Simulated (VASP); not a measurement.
**CsRb3P6 (a cell with a defect): single point with PBE**

CsRb3P6 (a cell with a defect):

```
Cs Rb P
1.0
    -4.85264    0.01053    4.50529
     4.83466   -0.07376    4.48605
    -0.07293    7.35930    4.44434
Cs Rb P
1 3 6
Direct
  0.72124 0.30808 0.99068
  0.26592 0.72169 0.00158
  0.75226 0.25405 0.49518
  0.22975 0.74642 0.52455
  0.13836 0.12943 0.12001
  0.28243 0.26203 0.84786
  0.86779 0.85981 0.87640
  0.73350 0.72483 0.15166
  0.83574 0.84718 0.29873
  0.14014 0.13423 0.70913
```

The cell was built by a generator and needn't be a form met in nature.

| Quantity | Value |
| --- | --- |
| Program | VASP 6.6.1 |
| Task | single point |
| Functional | PBE |
| Potentials or basis | VASP PAW PBE potentials, release 64 (Cs_sv, Rb_sv, P) |
| Cutoff | 520 eV |
| k mesh | 3 × 3 × 3, shifted |
| Occupations | fermi-dirac, width 0.1 eV |
| Spin | no spin polarisation |
| Dipole correction | no |
| Further INCAR settings | ALGO = Fast; EDIFF = 1e-06; NBANDS = 44 |

The pressure is 4.1 GPa, the largest force is 3.410 eV/Å and the band gap on the k mesh is 0.90 eV, direct.

Forces in eV/Å, atoms in the order of the input:
```
Cs  -0.132  0.166 -0.313
Rb  -0.453  0.036  0.101
Rb  -0.089  0.006 -0.025
Rb  -0.067 -0.288 -0.071
P    0.178  3.391  0.313
P    0.152 -1.733  0.827
P    0.270 -2.040 -0.710
P    0.144  0.574 -2.897
P    0.006  0.784  3.291
P   -0.008 -0.895 -0.515
```

Stress tensor (GPa, compression positive):
```
1.22 0.23 0.31
0.23 5.59 2.64
0.31 2.64 5.37
```

Levels at points of the mesh, in eV from the valence-band top:
```csv
k point,band 31,band 32,band 33,band 34,band 35,band 36
"(0.00, 0.00, 0.50)",-1.74,-0.58,-0.41,1.36,2.03,2.07
```

Wall time 3.5 min on 1 thread of AMD EPYC 9R45 96-Core Processor (Zen 5), on a shared host, peak memory 0.47 GiB.

Caveat: spin-orbit coupling is left out, which moves the levels of the heavy elements. Expect the measured gap to be larger: semilocal functionals such as PBE lack the derivative discontinuity.
